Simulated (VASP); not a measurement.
Computed with r2SCAN meta-GGA, VASP's PBE PAW potentials (set 64) (plane waves; VASP).

VASP ran on this input.

**INCAR**
```
! general
SYSTEM  = GeTe
PREC    = Accurate
ENCUT   = 400
LREAL   = .False.
LASPH   = .True.

! electronic loop
EDIFF   = 1E-6
NELM    = 100
ALGO    = Normal
LMAXMIX = 4
LMIXTAU = .True.

! smearing
ISMEAR  = 0
SIGMA   = 0.05

! functional
METAGGA = R2SCAN

! ions
IBRION  = 2
NSW     = 60
ISIF    = 3
EDIFFG  = -0.01

! output
LWAVE   = .False.
LCHARG  = .False.
```

**POSCAR**
```
GeTe
1.0
  2.0929732390   1.2083783929   3.6573279484
 -2.0929732390   1.2083783929   3.6573279484
  0.0000000000  -2.4167578177   3.6573279575
Ge Te
1 1
Direct
  0.7676684189   0.7676684189   0.7676684189
  0.2323315811   0.2323315811   0.2323315811
```

### KPOINTS
```
Automatic mesh
0
Gamma
7 7 7
0 0 0
```

POTCAR, in this order: Ge_d Te (PBE.64 set). Program: vasp_std.

Question: What will the output report for the number of irreducible k-points (NKPTS), number of bands (NBANDS), largest plane-wave count, number of space-group operations, FFT grid (NGX, NGY, NGZ)?

Answer: 
| Quantity | Result |
|---|---|
| number of irreducible k-points (NKPTS) | 44 |
| number of bands (NBANDS) | 14 |
| largest plane-wave count | 1020 |
| number of space-group operations | 6 |
| FFT grid (NGX, NGY, NGZ) | 30 × 30 × 30 |

The structure is alpha-GeTe (R3m), the known room-temperature phase of GeTe. It was relaxed first. The start is the result of an earlier pass.
